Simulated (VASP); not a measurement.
Input:

```xyz
14
Lattice="2.8512 0.0000 0.0000 0.0000 4.0322 0.0000 0.0000 0.0000 29.0663" Properties=species:S:1:pos:R:3 pbc="T T T"
Al     1.4256     0.0000     8.4849
Al     1.4256     2.0161    10.5010
Al     1.4256     0.0000    12.5171
Al     1.4256     2.0161    14.5332
Al     1.4256     0.0000    16.5493
Al     1.4256     2.0161    18.5653
Al     1.4256     0.0000    20.5814
Co     0.0000     2.0161     8.4849
Co     0.0000     0.0000    10.5010
Co     0.0000     2.0161    12.5171
Co     0.0000     0.0000    14.5332
Co     0.0000     2.0161    16.5493
Co     0.0000     0.0000    18.5653
Co     0.0000     2.0161    20.5814
```

Method: PBE GGA, VASP's PBE PAW potentials (set 64) (plane waves; VASP 6.6.1). Run with PREC = Normal, EDIFF = 1E-5, 400 eV cut-off, 10×7×1 Γ-centred mesh, first-order Methfessel-Paxton smearing of 0.10 eV, potentials Al Co.

**Question.** The ions are relaxed. Give the cell that the relaxation ends in.

**Answer.** 
```xyz
14
Lattice="2.8512 0.0000 0.0000 0.0000 4.0322 0.0000 0.0000 0.0000 29.0663" Properties=species:S:1:pos:R:3 pbc="T T T"
Al     1.4256     0.0000     8.3788
Al     1.4256     2.0161    10.4973
Al     1.4256     4.0322    12.5084
Al     1.4256     2.0161    14.5332
Al     1.4256     0.0000    16.5579
Al     1.4256     2.0161    18.5690
Al     1.4256     0.0000    20.6876
Co     0.0000     2.0161     8.5728
Co     0.0000     0.0000    10.5216
Co     0.0000     2.0161    12.5296
Co     0.0000     0.0000    14.5332
Co     0.0000     2.0161    16.5367
Co     0.0000     0.0000    18.5448
Co     2.8512     2.0161    20.4936
```

**Question.** How much energy does the relaxation gain?

**Answer.** The energy (σ→0) changes by -9.7 meV/atom, in 8 ionic steps.

```tsv
step	E(σ→0) (eV)	max force (eV/Å)	pressure (GPa)	volume (Å³)
1	-80.7341	0.678	-1.36	334.16
2	-80.8194	0.401	-1.43	334.16
3	-80.8470	0.290	-1.44	334.16
4	-80.8601	0.159	-1.40	334.16
5	-80.8663	0.136	-1.49	334.16
6	-80.8693	0.041	-1.45	334.16
7	-80.8697	0.034	-1.44	334.16
8	-80.8698	0.011	-1.49	334.16
```

The cell is a thin slab with vacuum, built from CoAl (CsCl type): (110) face. The run is not spin-polarised, so no magnetic state was tried.
